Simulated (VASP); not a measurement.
# Si: formation energy of a vacancy on the Si site, part 4 of 6

Aim: the formation energy and local structure of a vacancy on the Si site in Si.

VASP 6.6.1, plane waves and PAW; the level of theory is named at each step.

So far. Step 2 (Relaxing the host crystal): The run ended after 3 ionic steps, 0.000 eV below its first step, once forces and stress met EDIFFG = -0.02. Step 4 (The supercell without the defect): The perfect cell has a gap of 0.60 eV on this mesh, with its valence-band top at 5.756 eV, and charged states follow.

## 5. Relaxing the defect, charge 0

Level of this step: PBEsol; plane waves and PAW (Si) (VASP).

System of this step: Si. The cell holds 215 atoms: 215 Si. Cell: a = 16.317 Å, b = 16.317 Å, c = 16.317 Å, α = 90.0°, β = 90.0°, γ = 90.0°. It derives from Si. Nearest the centre at fractional (0.667, 0.000, 0.000): Si208 at 2.33 Å, Si145 at 2.33 Å, Si108 at 2.33 Å, Si166 at 2.37 Å, Si2 at 3.85 Å, Si1 at 3.85 Å, Si33 at 3.85 Å, Si18 at 3.85 Å.

Atoms within 3.3 Å of the defect's centre start slightly displaced, with symmetry off, so that a distortion can develop. The atoms relax at the host's fixed cell.

Input file INCAR:

```
SYSTEM = Si
PREC = Normal
ENCUT = 300
EDIFF = 1E-05
NELM = 120
ISMEAR = 0
SIGMA = 0.05
LREAL = Auto
ALGO = Fast
GGA = PS
NBANDS = 580
LORBIT = 11
LWAVE = True
LCHARG = .TRUE.
IBRION = 2
NSW = 50
ISIF = 2
EDIFFG = -0.03
POTIM = 0.4
MAXMIX = 40
ISYM = 0
```

Input file POSCAR:

```
Si
1.0
   16.3169580348      0.0000000000      0.0000000000
    0.0000000000     16.3169580348      0.0000000000
    0.0000000000      0.0000000000     16.3169580348
Si
215
Direct
    0.8333333300      0.1666666700      0.0000000000
    0.8333333300      0.0000000000      0.1666666700
    0.3333333300      0.0000000000      0.0000000000
    0.5000000000      0.1666666700      0.0000000000
    0.6666666700      0.3333333300      0.0000000000
[... 1 atom line left out ...]
    0.5000000000      0.0000000000      0.1666666700
    0.6666666700      0.1666666700      0.1666666700
[... 1 atom line left out ...]
    0.6666666700      0.0000000000      0.3333333300
[... 2 atom lines left out ...]
    0.0000000000      0.0000000000      0.0000000000
[... 3 atom lines left out ...]
    0.6666666700      0.6666666700      0.0000000000
    0.8333333300      0.8333333300      0.0000000000
[... 12 atom lines left out ...]
    0.6666666700      0.0000000000      0.6666666700
[... 1 atom line left out ...]
    0.8333333300      0.0000000000      0.8333333300
[... 3 atom lines left out ...]
    0.5000000000      0.8333333300      0.0000000000
[... 4 atom lines left out ...]
    0.6666666700      0.8333333300      0.1666666700
[... 15 atom lines left out ...]
    0.5000000000      0.0000000000      0.8333333300
    0.6666666700      0.1666666700      0.8333333300
[... 40 atom lines left out ...]
    0.6666666700      0.8333333300      0.8333333300
[... 7 atom lines left out ...]
    0.7489762900      0.0813068200      0.0838880600
    0.9166666700      0.2500000000      0.0833333300
    0.9166666700      0.0833333300      0.2500000000
    0.4166666700      0.0833333300      0.0833333300
    0.5833333300      0.2500000000      0.0833333300
[... 2 atom lines left out ...]
    0.5833333300      0.0833333300      0.2500000000
    0.7500000000      0.2500000000      0.2500000000
[... 8 atom lines left out ...]
    0.7500000000      0.7500000000      0.0833333300
    0.9166666700      0.9166666700      0.0833333300
[... 12 atom lines left out ...]
    0.7500000000      0.0833333300      0.7500000000
[... 1 atom line left out ...]
    0.9166666700      0.0833333300      0.9166666700
[... 2 atom lines left out ...]
    0.4166666700      0.7500000000      0.0833333300
    0.5850881100      0.9176677000      0.0830500900
[... 3 atom lines left out ...]
    0.5833333300      0.7500000000      0.2500000000
    0.7500000000      0.9166666700      0.2500000000
[... 11 atom lines left out ...]
    0.4166666700      0.0833333300      0.7500000000
    0.5833333300      0.2500000000      0.7500000000
[... 2 atom lines left out ...]
    0.5798614600      0.0829407100      0.9178894400
    0.7500000000      0.2500000000      0.9166666700
[... 5 atom lines left out ...]
    0.4166666700      0.9166666700      0.2500000000
[... 13 atom lines left out ...]
    0.7500000000      0.7500000000      0.7500000000
    0.9166666700      0.9166666700      0.7500000000
[... 1 atom line left out ...]
    0.4166666700      0.2500000000      0.9166666700
[... 12 atom lines left out ...]
    0.5833333300      0.9166666700      0.7500000000
[... 3 atom lines left out ...]
    0.5833333300      0.7500000000      0.9166666700
    0.7501778900      0.9183092200      0.9183360500
[... 5 atom lines left out ...]
    0.4166666700      0.9166666700      0.9166666700
    0.0833333300      0.9166666700      0.9166666700
```

Input file KPOINTS:

```
Automatic mesh
0
Gamma
1 1 1
0 0 0
```

PAW data sets: Si (PBE family, release 64).

Launch:

```sh
export OMP_NUM_THREADS=5
mpirun -np 1 vasp_gam
```

What it wrote:

```text
[banner, memory and clock lines left out]
running    1 mpi-ranks, on    1 nodes
 distrk:  each k-point on    1 cores,    1 groups
 distr:  one band on    1 cores,    1 groups
 Offloading initialized ...    1 GPUs detected
 POSCAR found type information on POSCAR Si
 POSCAR found :  1 types and     215 ions
 [... a notice as in an earlier step ...]

 LDA part: xc-table for (Slater+PW92), standard interpolation
 POSCAR, INCAR and KPOINTS ok, starting setup
 FFT: planning ... GRIDC
 FFT: planning ... GRID_SOFT
 FFT: planning ... GRID
 WAVECAR not read
 entering main loop
       N       E                     dE             d eps       ncg     rms          rms(c)
DAV:   1     0.313363059963E+04    0.31336E+04   -0.26794E+05  1160   0.840E+02
DAV:   2    -0.832010430685E+03   -0.39656E+04   -0.36932E+04  1512   0.180E+02
DAV:   3    -0.124153823762E+04   -0.40953E+03   -0.40207E+03  1448   0.528E+01
DAV:   4    -0.125193666175E+04   -0.10398E+02   -0.10322E+02  1400   0.104E+01
DAV:   5    -0.125221970162E+04   -0.28304E+00   -0.28248E+00  1416   0.170E+00    0.523E+01
RMM:   6    -0.123542006562E+04    0.16800E+02   -0.85061E+00  1160   0.230E+00    0.314E+01
RMM:   7    -0.122805402524E+04    0.73660E+01   -0.20193E+01  1164   0.364E+00    0.268E+00
RMM:   8    -0.122804132922E+04    0.12696E-01   -0.23575E+00  1176   0.142E+00    0.177E+00
RMM:   9    -0.122805844504E+04   -0.17116E-01   -0.46926E-01  1193   0.621E-01    0.146E+00
RMM:  10    -0.122805087004E+04    0.75750E-02   -0.84906E-02  1164   0.280E-01    0.115E+00
RMM:  11    -0.122805147924E+04   -0.60920E-03   -0.51043E-02  1161   0.205E-01    0.478E-01
RMM:  12    -0.122805576225E+04   -0.42830E-02   -0.12134E-02  1170   0.104E-01    0.511E-01
RMM:  13    -0.122805220244E+04    0.35598E-02   -0.32072E-03  1167   0.518E-02    0.305E-01
RMM:  14    -0.122805271167E+04   -0.50924E-03   -0.18858E-03  1166   0.355E-02    0.128E-01
RMM:  15    -0.122805249725E+04    0.21442E-03   -0.10224E-03  1164   0.254E-02    0.887E-02
RMM:  16    -0.122805233293E+04    0.16433E-03   -0.22362E-04  1190   0.127E-02    0.368E-02
RMM:  17    -0.122805233785E+04   -0.49185E-05   -0.49773E-05   909   0.647E-03
   1 F= -.12280523E+04 E0= -.12280143E+04  d E =-.122805E+04
 curvature:   0.00 expect dE= 0.000E+00 dE for cont linesearch  0.000E+00
 trial: gam= 0.00000 g(F)=  0.766E-01 g(S)=  0.000E+00 ort = 0.000E+00 (trialstep = 0.100E+01)
 search vector abs. value=  0.766E-01
 bond charge predicted
       N       E                     dE             d eps       ncg     rms          rms(c)
DAV:   1    -0.122810272665E+04   -0.50394E-01   -0.79170E-01  1376   0.787E-01    0.454E-01
RMM:   2    -0.122810634840E+04   -0.36217E-02   -0.46643E-02  1160   0.218E-01    0.253E-01
RMM:   3    -0.122810645757E+04   -0.10917E-03   -0.73336E-03  1165   0.982E-02    0.702E-02
RMM:   4    -0.122810646431E+04   -0.67387E-05   -0.14223E-03  1194   0.430E-02    0.444E-02
RMM:   5    -0.122810648348E+04   -0.19171E-04   -0.34976E-04  1173   0.206E-02    0.182E-02
RMM:   6    -0.122810648279E+04    0.69550E-06   -0.99387E-05  1090   0.106E-02
   2 F= -.12281065E+04 E0= -.12280683E+04  d E =-.541449E-01
[... from here on, the cycles between the ionic steps are left out ...]
   3 F= -.12281169E+04 E0= -.12280786E+04  d E =-.645302E-01
   4 F= -.12281365E+04 E0= -.12280981E+04  d E =-.195950E-01
   5 F= -.12281735E+04 E0= -.12281351E+04  d E =-.565837E-01
   6 F= -.12281488E+04 E0= -.12281104E+04  d E =-.319676E-01
   7 F= -.12281801E+04 E0= -.12281417E+04  d E =-.631915E-01
   8 F= -.12281925E+04 E0= -.12281541E+04  d E =-.124063E-01
   9 F= -.12282244E+04 E0= -.12281861E+04  d E =-.442973E-01
  10 F= -.12282626E+04 E0= -.12282248E+04  d E =-.825472E-01
  11 F= -.12282361E+04 E0= -.12281996E+04  d E =-.560154E-01
  12 F= -.12282692E+04 E0= -.12282316E+04  d E =-.891039E-01
  13 F= -.12282964E+04 E0= -.12282597E+04  d E =-.272092E-01
  14 F= -.12283089E+04 E0= -.12282737E+04  d E =-.397374E-01
  15 F= -.12283203E+04 E0= -.12282879E+04  d E =-.114231E-01
  16 F= -.12283294E+04 E0= -.12283043E+04  d E =-.204548E-01
  17 F= -.12283368E+04 E0= -.12283156E+04  d E =-.740947E-02
  18 F= -.12283583E+04 E0= -.12283476E+04  d E =-.289456E-01
  19 F= -.12283777E+04 E0= -.12283763E+04  d E =-.483684E-01
  20 F= -.12283936E+04 E0= -.12283929E+04  d E =-.158901E-01
  21 F= -.12284237E+04 E0= -.12284236E+04  d E =-.459590E-01
  22 F= -.12283934E+04 E0= -.12283934E+04  d E =-.157045E-01
  23 F= -.12284280E+04 E0= -.12284280E+04  d E =-.503069E-01
  24 F= -.12284560E+04 E0= -.12284560E+04  d E =-.279681E-01
  25 F= -.12285034E+04 E0= -.12285034E+04  d E =-.753927E-01
  26 F= -.12285070E+04 E0= -.12285070E+04  d E =-.789779E-01
  27 F= -.12285330E+04 E0= -.12285330E+04  d E =-.259975E-01
  28 F= -.12285445E+04 E0= -.12285445E+04  d E =-.375331E-01
  29 F= -.12285641E+04 E0= -.12285640E+04  d E =-.195083E-01
  30 F= -.12285844E+04 E0= -.12285844E+04  d E =-.398940E-01
  31 F= -.12285993E+04 E0= -.12285993E+04  d E =-.148245E-01
  32 F= -.12286068E+04 E0= -.12286068E+04  d E =-.223652E-01
  33 F= -.12286070E+04 E0= -.12286070E+04  d E =-.225457E-01
  34 F= -.12286130E+04 E0= -.12286130E+04  d E =-.597555E-02
  35 F= -.12286143E+04 E0= -.12286143E+04  d E =-.735850E-02
 curvature:  -3.06 expect dE=-0.710E-02 dE for cont linesearch -0.326E-04
 trial: gam= 0.26950 g(F)=  0.232E-02 g(S)=  0.000E+00 ort = 0.397E-03 (trialstep = 0.159E+01)
 search vector abs. value=  0.361E-02
 bond charge predicted
       N       E                     dE             d eps       ncg     rms          rms(c)
DAV:   1    -0.122861685825E+04   -0.25198E-02   -0.67230E-02  1216   0.256E-01    0.132E-01
RMM:   2    -0.122861711068E+04   -0.25243E-03   -0.33808E-03  1160   0.655E-02    0.498E-02
RMM:   3    -0.122861715164E+04   -0.40965E-04   -0.53493E-04  1173   0.289E-02    0.290E-02
RMM:   4    -0.122861715408E+04   -0.24382E-05   -0.10981E-04  1190   0.125E-02    0.159E-02
RMM:   5    -0.122861715467E+04   -0.58978E-06   -0.23977E-05   763   0.585E-03
  36 F= -.12286172E+04 E0= -.12286172E+04  d E =-.281457E-02
 trial-energy change:   -0.002815  1 .order   -0.002785   -0.003871   -0.001700
 step:   2.8427(harm=  2.8427)  dis= 0.00597  next Energy= -1228.617791 (dE=-0.345E-02)
 reached required accuracy - stopping structural energy minimisation
 writing wavefunctions
```

Wall time 21 min (1 × NVIDIA H100 80GB HBM3, 81559 MiB with 1 MPI rank of AMD EPYC 7R13 (Zen 3), card shared with another run, shared host); peak memory 2.3 GiB.

From OUTCAR (step 5):

```text
   k-points           NKPTS =      1   k-points in BZ     NKDIM =      1   number of bands    NBANDS=    580

   NELECT =     860.0000    total number of electrons

 E-fermi :   6.0182

 k-point     1 :       0.0000    0.0000    0.0000
  band No.  band energies     occupation
    ...
    426       5.2098      2.00000
    427       5.4113      2.00000
    428       5.6063      2.00000
    429       5.6074      2.00000
    430       5.8179      2.00000
    431       6.2210      0.00000
    432       6.2251      0.00000
    433       6.2687      0.00000
    434       6.3160      0.00000
    435       6.3255      0.00000
    ...

  Total       -8.1040233    -25.4719796    -25.4376887      0.0111513      0.0323878     -0.0042965
  in kB       -2.9887781     -9.3941111     -9.3814645      0.0041126      0.0119447     -0.0015846
  external PRESSURE =      -7.2547846 kB  Pullay stress =       0.0000000 kB

 POSITION                                       TOTAL-FORCE (eV/Angst)
 -----------------------------------------------------------------------------------
     13.61360      2.66323     16.31252        -0.015210     -0.002810      0.008175
     13.61010     16.31304      2.66337        -0.001540      0.003751      0.002550
      5.42937     16.31644      0.00100        -0.022759      0.001437     -0.004882
      8.14535      2.66070      0.00179         0.002153      0.005187      0.001276
     10.87906      5.41173      0.00088        -0.000797     -0.009265     -0.002056
     13.58827      8.15889     16.31665        -0.009624     -0.003271      0.004702
      8.14476      0.00322      2.66416         0.001799     -0.005535     -0.001243
     10.92005      2.51915      2.52190         0.011407      0.009956      0.002972
     13.58405      5.41239      2.70926         0.003111      0.008218     -0.003569
     10.87974      0.00019      5.41361        -0.004415      0.000103     -0.005492
     13.58654      2.70845      5.41421        -0.003597     -0.002980      0.005836
     13.58890      0.00035      8.15979        -0.009140     -0.003717     -0.002533
      0.00670      0.00021      0.00004         0.020435      0.001831     -0.001192
      2.71942      2.72255      0.00053        -0.003541      0.008872      0.000576
      5.44845      5.43027      0.00160         0.001957     -0.003678      0.005270
      8.16679      8.15808     16.31641         0.010393      0.004568      0.003077
     10.87995     10.90514     16.31676        -0.004480      0.008464      0.002633
     13.61106     13.65482      0.00293        -0.008871     -0.001404      0.001823
      2.71881      0.00012      2.72178        -0.001001      0.001300      0.005949
      5.39920      2.74113      2.74188        -0.001958      0.008640      0.002649
      8.18444      5.40656      2.70890        -0.012139     -0.005053      0.008142
     10.87695      8.15834      2.70995        -0.000186     -0.001006      0.006809
     13.57334     10.90867      2.70856         0.004340      0.005978      0.008706
      5.44865      0.00135      5.42923        -0.000147      0.007377      0.002035
[...]
-----------------------------------------------------------------------------------
    total drift:                                0.132448     -0.005725     -0.027123

  FREE ENERGIE OF THE ION-ELECTRON SYSTEM (eV)
  ---------------------------------------------------
  free  energy   TOTEN  =     -1228.6171546685 eV

  energy  without entropy=    -1228.6171546624  energy(sigma->0) =    -1228.61715467

[... 5 parts as in an earlier step ...]

[... 4 further parts left out ...]
```

The steps of the relaxation (22 of 36):

```csv
step,energy less that of the first step (eV),largest force (eV/Å)
1,0.0000,0.6771
3,-0.0645,0.2690
4,-0.0841,0.2628
6,-0.0965,0.4131
8,-0.1401,0.2702
9,-0.1720,0.2331
11,-0.1837,0.3109
13,-0.2440,0.1405
14,-0.2566,0.1776
16,-0.2770,0.2162
18,-0.3060,0.2875
19,-0.3254,0.2490
21,-0.3713,0.2093
23,-0.3757,0.1959
24,-0.4037,0.1695
26,-0.4547,0.1661
28,-0.4922,0.1863
29,-0.5117,0.1459
31,-0.5469,0.0890
33,-0.5546,0.0684
34,-0.5606,0.0382
36,-0.5648,0.0233
```

The atoms that moved most (Å):

| atom | dx | dy | dz | length |
| --- | --- | --- | --- | --- |
| Si108 | 0.017 | -0.295 | -0.339 | 0.449 |
| Si145 | -0.029 | 0.307 | -0.319 | 0.443 |
| Si166 | 0.061 | -0.318 | 0.303 | 0.443 |
| Si208 | -0.005 | 0.302 | 0.301 | 0.426 |
| Si8 | 0.042 | -0.200 | -0.198 | 0.285 |
| Si100 | 0.040 | 0.199 | 0.197 | 0.283 |
| Si42 | -0.043 | 0.196 | -0.193 | 0.279 |
| Si59 | -0.040 | -0.195 | 0.191 | 0.276 |

This step gave:

- electronic cycles: 252
- electrons: 860
- free energy (TOTEN): -1228.6172 eV
- Fermi energy: 6.018 eV

Valence density in the ac plane at fractional y = 0.000, through the centre, with atoms of Si within 0.45 Å of it. It is the smooth field of the valence electrons, not physical close to the nuclei.

Ten even steps from '0' (-0.04 e/Å³) to '9' (0.42 e/Å³), each cell a mean:
```
5798532211122357985698642212234566533234666432212235897
6665444333333445566665444334456665432234566654433344566
2223356788887543222223346788899754322222357899888654322
1112358950389642111112347960179743211112246983049853211
1122357975698642211112346886699643221112246897679753221
3333445666665544333333444555555544433334444555555544433
8886543222223346788887543222222345788887643322222345688
0498532111112357961279642211112246982069753211111236894
5798532211112347985688643211112346896589753211112235897
6655443333333445566665544333333445566665544333333444566
2223356787887543222222346788887643222222345788887653322
1112358950389642111112347971179743211111246983059853211
1122357975698642211112346986589743211112246896579753221
3333445566665444333333445566665544333333445566665544333
7876543222223346787887543222222345788787643322222345688
0498532111112357961279642211112246982169753211111236894
5798532211112357985699643211112346996589753211112235897
6655444333334445566665544333333445566666544333333344566
2223356787887543222223345777787643322222345677777653322
1112358950388642111112347972279743211112246884159853211
1122357975798642211112347985599753211112346996479853221
3334445566665444333333445566777765332223457787766544433
7886543222223346788887543222345666533234566543222335688
0498632111112357960289642211224566432234565432111235894
```
Columns run along a (16.3 Å), rows up along c (16.3 Å). Atoms in or near the plane, at fractional coordinates: Si at (0.83, 0.16), Si at (0.33, 0.00), Si at (0.50, 0.16), Si at (0.67, 0.33), Si at (0.83, 0.50), Si at (0.00, 0.00), Si at (0.17, 0.17), Si at (0.33, 0.33), Si at (0.50, 0.50), Si at (0.67, 0.67), Si at (0.83, 0.84), Si at (0.00, 0.33), Si at (0.17, 0.50), Si at (0.33, 0.67) and more.

The run ended after 36 ionic steps, 0.565 eV below its first step, once the forces on the free atoms met EDIFFG = -0.03.

The 4 first neighbours (Si) lie 2.36 Å from the site in the perfect crystal and 2.00 Å on average after the relaxation (-15.3 %).

[end of part 4 of 6]

[Lines on the potential files, build, host, timing and source positions are cut from VASP's logs without a mark.]

[Logs are printed without paths, hosts, clocks, repeated set-up lines and the standing remarks that a program may print on its own settings, such as how far it seeks lower states.]

[Hosts, paths, dates, database ids (printed as entryN), source tags and the programs' standing remarks are cut or masked in the printed files.]

[In band tables of VASP the shares of atoms and orbitals are scaled to a sum of 1 inside the atoms' spheres.]

[Runs that stopped without an error message from VASP are left out.]
